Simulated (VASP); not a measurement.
Computed with revPBE GGA, VASP's PBE PAW potentials (set 64) (plane waves; VASP).

Input for VASP

File POSCAR:
```
La
1.0
  1.9014818118  -3.2934633415   0.0000000000
  1.9014818118   3.2934633415   0.0000000000
  0.0000000000   0.0000000000  12.3096460453
La
4
direct
  1.0000000000   0.0000000000   0.5000000000
  1.0000000000   0.0000000000   1.0000000000
  0.3333330000   0.6666670000   0.2500000000
  0.6666670000   0.3333330000   0.7500000000
```

### INCAR
```
GGA = RE   # revPBE
LASPH = .TRUE.   # aspherical one-centre terms
LWAVE = .FALSE.
ENCUT = 520
LREAL = .FALSE.   # projection in real space or not
NELM = 100
SYSTEM = La
LCHARG = .FALSE.
LORBIT = 11   # lm-projected
SIGMA = 0.05
EDIFF = 1E-7   # SCF stop (eV)
ICHARG = 11   # fixed density
ISMEAR = 0   # Gaussian
LMAXMIX = 6
ALGO = Normal   # blocked Davidson
PREC = Accurate
```

**KPOINTS**
```
k-points along high-symmetry lines
10
Line-mode
Reciprocal
  0.000000   0.000000   0.000000 ! GAMMA
 -0.000000   0.500000   0.000000 ! M

 -0.000000   0.500000   0.000000 ! M
 -0.333333   0.666667   0.000000 ! K

 -0.333333   0.666667   0.000000 ! K
  0.000000   0.000000   0.000000 ! GAMMA

  0.000000   0.000000   0.000000 ! GAMMA
  0.000000   0.000000   0.500000 ! A

  0.000000   0.000000   0.500000 ! A
 -0.000000   0.500000   0.500000 ! L

 -0.000000   0.500000   0.500000 ! L
 -0.333333   0.666667   0.500000 ! H

 -0.333333   0.666667   0.500000 ! H
  0.000000   0.000000   0.500000 ! A

 -0.000000   0.500000   0.500000 ! L
 -0.000000   0.500000   0.000000 ! M

 -0.333333   0.666667   0.500000 ! H
 -0.333333   0.666667   0.000000 ! K
```

POTCAR, in this order: La (PBE.64 set). Program: vasp_std. Read from the step before: CHGCAR.

The resulting files:

**OSZICAR**
```
       N       E                     dE             d eps       ncg     rms          rms(c)
DAV:   1     0.575089293943E+03    0.57509E+03   -0.15153E+04  4688   0.230E+03
DAV:   2     0.120705568413E+03   -0.45438E+03   -0.44861E+03  7208   0.440E+02
DAV:   3    -0.174776387519E+01   -0.12245E+03   -0.12137E+03  8442   0.277E+02
DAV:   4    -0.168592929180E+02   -0.15112E+02   -0.14718E+02  8646   0.973E+01
DAV:   5    -0.187789479134E+02   -0.19197E+01   -0.18476E+01  9160   0.329E+01
DAV:   6    -0.190458998655E+02   -0.26695E+00   -0.25306E+00  9104   0.108E+01
DAV:   7    -0.190846393140E+02   -0.38739E-01   -0.36690E-01  9000   0.346E+00
DAV:   8    -0.190923557614E+02   -0.77164E-02   -0.74169E-02  9080   0.119E+00
DAV:   9    -0.190941085937E+02   -0.17528E-02   -0.17210E-02  9000   0.411E-01
DAV:  10    -0.190945225521E+02   -0.41396E-03   -0.40432E-03  9152   0.157E-01
DAV:  11    -0.190946264282E+02   -0.10388E-03   -0.10189E-03  7696   0.606E-02
DAV:  12    -0.190946498788E+02   -0.23451E-04   -0.23027E-04  7056   0.266E-02
DAV:  13    -0.190946552872E+02   -0.54083E-05   -0.53333E-05  6488   0.114E-02
DAV:  14    -0.190946564659E+02   -0.11788E-05   -0.11690E-05  4984   0.597E-03
DAV:  15    -0.190946567195E+02   -0.25357E-06   -0.25241E-06  4808   0.370E-03
DAV:  16    -0.190946567728E+02   -0.53374E-07   -0.54156E-07  4752   0.236E-03
   1 F= -.19094657E+02 E0= -.19090958E+02  d E =-.739831E-02
```

**OUTCAR**
```
 val. band max:        7.6665652728   @ k =  -0.0741   0.1481   0.0000

 cond. band min:       7.6842063911   @ k =  -0.3333   0.6667   0.2222



 k-point     1 :       0.0000    0.0000    0.0000
  band No.  band energies     occupation
      1     -25.3637      2.00000
      2     -25.2852      2.00000
      3     -25.2705      2.00000
      4     -25.1894      2.00000
      5      -9.6880      2.00000
      6      -9.1026      2.00000
      7      -9.0963      2.00000
      8      -8.6195      2.00000
      9      -8.6195      2.00000
     10      -8.5496      2.00000
     11      -8.5496      2.00000
     12      -8.5242      2.00000
     13      -8.5242      2.00000
     14      -8.4523      2.00000
     15      -8.4523      2.00000
     16      -8.4374      2.00000
     17       4.3954      2.00000
     18       5.6682      2.00000
     19       5.6898      2.00000
     20       5.8945      2.00000
     21       8.0481      0.00000
     22       8.1676      0.00000
     23       8.8214      0.00000
     24       8.8426      0.00000
     25       8.8504      0.00000
     26       8.9295      0.00000

 k-point     2 :       0.0000    0.0556    0.0000
  band No.  band energies     occupation
      1     -25.3594      2.00000
      2     -25.2820      2.00000
      3     -25.2672      2.00000
      4     -25.1874      2.00000
      5      -9.6764      2.00000
      6      -9.1056      2.00000
      7      -9.0998      2.00000
      8      -8.6493      2.00000
      9      -8.6289      2.00000
     10      -8.5712      2.00000
     11      -8.5563      2.00000
     12      -8.5466      2.00000
     13      -8.5309      2.00000
     14      -8.4832      2.00000
     15      -8.4562      2.00000
     16      -8.4421      2.00000
     17       4.4739      2.00000
     18       5.7411      2.00000
     19       5.7620      2.00000
     20       5.9690      2.00000
     21       7.9560      0.00000
     22       8.1131      0.00000
     23       8.5583      0.00000
...
```

The density is held fixed in this step, so its total energy and stress have no physical meaning.

The crystal is La in the dhcp structure, a metal. The "val. band max" and "cond. band min" in OUTCAR are only the highest filled and lowest empty levels at the k-points sampled along the path, so their difference is no band gap. It was relaxed first.
